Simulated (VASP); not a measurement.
```
Cd
1.0
    1.47189    -2.54940     0.00000
    1.47189     2.54940     0.00000
    0.00000     0.00000     5.44868
Cd
2
Cartesian
  1.47189   0.84980   1.36217
  1.47189  -0.84980   4.08651
```

Computed with AM05 GGA, VASP's PBE PAW potentials (set 64) (plane waves; VASP 6.6.1). Settings: 520 eV cut-off, 14×14×7 Γ-centred mesh, first-order Methfessel-Paxton smearing of 0.10 eV, potentials Cd.

Q: The ions and cell shape at fixed volume are relaxed. Give the cell that the relaxation ends in.

A: 
```
Cd
1.0
    1.50062    -2.59916     0.00000
    1.50062     2.59916     0.00000
    0.00000     0.00000     5.24205
Cd
2
Direct
  0.33333   0.66667   0.25000
  0.66667   0.33333   0.75000
```
Space group P6_3/mmc (194), at a tolerance of 0.03 Å.

Q: How much energy does the relaxation gain?

A: The energy (σ→0) changes by -5.4 meV/atom, in 6 ionic steps.

| step | E(σ→0) (eV) | max force (eV/Å) | pressure (GPa) | volume (Å³) |
|---|---|---|---|---|
| 1 | -1.8393 | 0.000 | 2.22 | 40.89 |
| 2 | -1.8443 | 0.000 | 1.93 | 40.89 |
| 3 | -1.8471 | 0.000 | 1.66 | 40.89 |
| 4 | -1.8497 | 0.000 | 1.50 | 40.89 |
| 5 | -1.8496 | 0.000 | 1.55 | 40.89 |
| 6 | -1.8501 | 0.000 | 1.53 | 40.89 |

The compound is Cd in the hcp structure. This cell is one point of a volume scan, at 0.97 of the reference volume. Symmetry was kept, so distortions that lower it aren't found.
